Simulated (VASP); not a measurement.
# LiGeN (R3m) in VASP: notebook, part 2 of 2

VASP 6.6.1. The steps go on from the part before.

### Step 3. Single point, HSE06

Contents of POSCAR:

```
LiGeN
1.0
    1.5038830000      0.8682670000      4.8224500000
   -1.5038830000      0.8682670000      4.8224500000
    0.0000000000     -1.7365340000      4.8224500000
Li Ge N
1 1 1
Direct
    0.9968740000      0.9968740000      0.9968740000
    0.4893340000      0.4893340000      0.4893340000
    0.7530020000      0.7530020000      0.7530020000
```

Contents of INCAR.step1:

```
PREC = Accurate
ENCUT = 520
EDIFF = 1E-5
ISMEAR = 0
SIGMA = 0.02
LREAL = F
LASPH = T
NELM = 40
ALGO = Normal
ISIF = 2
LWAVE = T
LCHARG = F
NBANDS = 18
KPAR = 8
GGA = PE
```

Contents of INCAR.step2:

```
PREC = Accurate
ENCUT = 520
EDIFF = 1E-5
ISMEAR = 0
SIGMA = 0.02
LREAL = F
LASPH = T
NELM = 40
ALGO = Normal
ISIF = 2
LWAVE = F
LCHARG = F
GGA = PE
LHFCALC = T
HFSCREEN = 0.2
PRECFOCK = Fast
NBANDS = 18
KPAR = 8
ISTART = 1
```

Contents of KPOINTS:

```
Automatic mesh
0
Gamma
  8 8 8
```

Potentials or basis: VASP PAW PBE potentials, release 64 (Li_sv, Ge_d, N).

Started as:

```sh
$ cat potpaw_PBE.64/Li_sv/POTCAR potpaw_PBE.64/Ge_d/POTCAR potpaw_PBE.64/N/POTCAR > POTCAR
$ cp INCAR.step1 INCAR
$ mpirun -np 8 vasp_std > vasp.out
$ cp INCAR.step2 INCAR
$ mpirun -np 8 vasp_std > vasp.out
```

OUTCAR:

```text
PREC = Accurate
   ENCUT = 520
   EDIFF = 1E-5
   ISMEAR = 0
   LREAL = F
   LASPH = T
   NELM = 40
   ISIF = 2
   GGA = PE
   LHFCALC = T
   HFSCREEN = 0.2
   PRECFOCK = Fast
   ISTART = 1

 ion  position               nearest neighbor table
   1  0.997  0.997  0.997-   3 2.17   3 2.17   3 2.17
   2  0.489  0.489  0.489-   3 2.01   3 2.01   3 2.01
   3  0.753  0.753  0.753-   2 2.01   2 2.01   2 2.01   1 2.17   1 2.17   1 2.17

  LATTYP: Found a trigonal (rhomboedric) cell.
 ALAT       =     5.1255805197
 COS(alpha) =     0.8278242534

  Lattice vectors:

 A1 = (   1.5038830000,   0.8682670000,   4.8224500000)
 A2 = (  -1.5038830000,   0.8682670000,   4.8224500000)
 A3 = (   0.0000000000,  -1.7365340000,   4.8224500000)

Analysis of symmetry for initial positions (statically):
=====================================================================
 Subroutine PRICEL returns:
 Original cell was already a primitive cell.

 Routine SETGRP: Setting up the symmetry group for a
 trigonal (rhombohedral) supercell.

 Subroutine GETGRP returns: Found  6 space group operations
 (whereof  6 operations were pure point group operations)
 out of a pool of 12 trial point group operations.

The static configuration has the point symmetry C_3v.

Analysis of symmetry for dynamics (positions and initial velocities):
=====================================================================
 Subroutine PRICEL returns:
 Original cell was already a primitive cell.

 Routine SETGRP: Setting up the symmetry group for a
 trigonal (rhombohedral) supercell.

 Subroutine GETGRP returns: Found  6 space group operations
[... 128 lines left out ...]
  Thomas-Fermi vector in A             =   2.493144
   LORBIT       =      0    0 simple, 1 ext, 2 COOP (PROOUT), +10 PAW based schemes
   GGA     = PE    functional components
   LHFCALC =     T    Hartree Fock is set to
   PRECFOCK=fast      Normal, Fast or Accurate (Low or Medium for compatibility)
   ENCUT4O =  -1.0   cutoff for four orbital integrals eV
   NKREDX  =     1    reduce k-point grid by
   NKREDY  =     1    reduce k-point grid by
   NKREDZ  =     1    reduce k-point grid by
   AEXX    =    0.2500 exact exchange contribution
   HFSCREEN=    0.2000 screening length (either q_TF or 0.3 A-1)
   HFSCREENC=   0.2000 screening length for correlation (either q_TF or 0.3 A-1)
   ENCUTFOCK=  -1.0 apply spherical cutoff to Coloumb kernel
   IVDW    =     0    specifies the selected vdW correction
   LEPSILON=     F    determine dielectric tensor
   LRPA    =     F    only Hartree local field effects (RPA)
 non-spin polarized calculation
 Gauss-broadening in eV      SIGMA  =   0.02
  energy-cutoff  :      520.00
  volume of cell :       37.78
 maximum number of plane-waves:      1035
 NGX is ok and might be reduce to    40
  NGX = 24; NGY = 24; NGZ = 24

 number of electron      21.9999998 magnetization

 Free energy of the ion-electron system (eV)
  ---------------------------------------------------
  ext. energy  EPLUGINS =         0.00000000
  ---------------------------------------------------
  free energy    TOTEN  =       -18.49383470 eV

  energy without entropy =      -18.49383470  energy(sigma->0) =      -18.49383470

 E-fermi :   4.0293     XC(G=0):  -8.4796

 val. band max:        3.9034229458   @ k =  -0.3750   0.5000   0.2500
 cond. band min:       6.2661663395   @ k =  -0.3750  -0.3750   0.1250
 fundamental gap:      2.3627433937
 Fermi energy:         4.0292741807

 k-point     1 :       0.0000    0.0000    0.0000
  band No.  band energies     occupation
      1     -44.5109      2.00000
      2     -23.0540      2.00000
      3     -23.0540      2.00000
      4     -22.9297      2.00000
      5     -22.9030      2.00000
      6     -22.9030      2.00000
[... 481 lines left out ...]
      5     -22.9094      2.00000
      6     -22.8927      2.00000
[... 10 lines left out ...]
     17      17.5537      0.00000
     18      18.4194      0.00000

 [... further k-points ...]

------------------------ aborting loop because EDIFF is reached ----------------------------------------

  FORCE on cell =-STRESS in cart. coord.  units (eV):
  Direction    XX          YY          ZZ          XY          YZ          ZX
  --------------------------------------------------------------------------------------
  -------------------------------------------------------------------------------------
  Total       -1.0181689     -1.0181683     -0.6925955      0.0000000     -0.0000000      0.0000000
  in kB      -43.1761648    -43.1761395    -29.3699974      0.0000000     -0.0000000      0.0000000
  external PRESSURE =     -38.5741006 kB  Pullay stress =       0.0000000 kB

 VOLUME and BASIS-vectors are now :
 -----------------------------------------------------------------------------
  energy-cutoff  :      520.00
  volume of cell :       37.78
      direct lattice vectors                 reciprocal lattice vectors
     1.503883000  0.868267000  4.822450000     0.332472672  0.191953243  0.069121159
    -1.503883000  0.868267000  4.822450000    -0.332472672  0.191953243  0.069121159
     0.000000000 -1.736534000  4.822450000     0.000000000 -0.383906487  0.069121159

 POSITION                                       TOTAL-FORCE (eV/Angst)
 -----------------------------------------------------------------------------------
      0.00000      0.00000     14.42213         0.000000     -0.000000      0.073782
      0.00000      0.00000      7.07937         0.000000      0.000000     -0.678812
      0.00000      0.00000     10.89394         0.000000     -0.000000      0.605030
 -----------------------------------------------------------------------------------
    total drift:                               -0.000002     -0.000000      0.001911

  FREE ENERGIE OF THE ION-ELECTRON SYSTEM (eV)
  ---------------------------------------------------
  free  energy   TOTEN  =       -18.4938347004 eV

  energy  without entropy=      -18.4938347004  energy(sigma->0) =      -18.49383470
```

OUTCAR.step1:

```text
PREC = Accurate
   ENCUT = 520
   EDIFF = 1E-5
   ISMEAR = 0
   LREAL = F
[... 732 lines left out ...]
      0.00000      0.00000     14.42213         0.000000     -0.000000      0.005925
      0.00000      0.00000      7.07937         0.000000     -0.000000     -0.004078
      0.00000      0.00000     10.89394         0.000000      0.000000     -0.001847
 -----------------------------------------------------------------------------------
    total drift:                                0.000000      0.000003      0.000065

  FREE ENERGIE OF THE ION-ELECTRON SYSTEM (eV)
  ---------------------------------------------------
  free  energy   TOTEN  =       -15.6151739470 eV

  energy  without entropy=      -15.6151739470  energy(sigma->0) =      -15.61517395
```

OSZICAR.step1:

```text
N       E                     dE             d eps       ncg     rms          rms(c)
DAV:   1     0.144537163182E+03    0.14454E+03   -0.10716E+04  2496   0.272E+03
DAV:   2     0.548367154300E+00   -0.14399E+03   -0.13677E+03  2656   0.496E+02
DAV:   3    -0.172300189729E+02   -0.17778E+02   -0.17651E+02  2816   0.116E+02
DAV:   4    -0.178041141903E+02   -0.57410E+00   -0.57283E+00  3192   0.215E+01
DAV:   5    -0.178211875107E+02   -0.17073E-01   -0.17062E-01  3340   0.344E+00    0.833E+00
DAV:   6    -0.156747098986E+02    0.21465E+01   -0.14486E+01  3340   0.301E+01    0.365E+00
DAV:   7    -0.156333447882E+02    0.41365E-01   -0.77376E-01  2680   0.609E+00    0.194E+00
DAV:   8    -0.156189491839E+02    0.14396E-01   -0.14054E-01  2850   0.306E+00    0.526E-01
DAV:   9    -0.156148813439E+02    0.40678E-02   -0.29152E-02  3584   0.133E+00    0.232E-01
DAV:  10    -0.156151710803E+02   -0.28974E-03   -0.28196E-03  2846   0.345E-01    0.678E-02
DAV:  11    -0.156151674914E+02    0.35889E-05   -0.35908E-04  2778   0.134E-01    0.252E-02
DAV:  12    -0.156151739470E+02   -0.64556E-05   -0.57538E-05  2828   0.581E-02
   1 F= -.15615174E+02 E0= -.15615174E+02  d E =-.126737E-54
```

Wall time 45 min (8 MPI ranks of AMD EPYC 9R45 (Zen 5), shared host); peak memory 0.37 GiB.

Results:

```
Free energy            : -18.4938 eV
Largest force          : 0.679 eV/Å
Band gap on the k mesh : 2.36 eV, indirect (least direct gap 3.29 eV)
```

Forces on the atoms (eV/Å):
```
Li   0.000  0.000  0.074
Ge   0.000  0.000 -0.679
N    0.000  0.000  0.605
```

Caveat: the cutoff is under 1.25 times the usual one of these potentials, so pressure, stress and relaxed cells hold a basis-set (Pulay) error; the PAW data sets were made with another functional, which shifts forces and pressure a little.
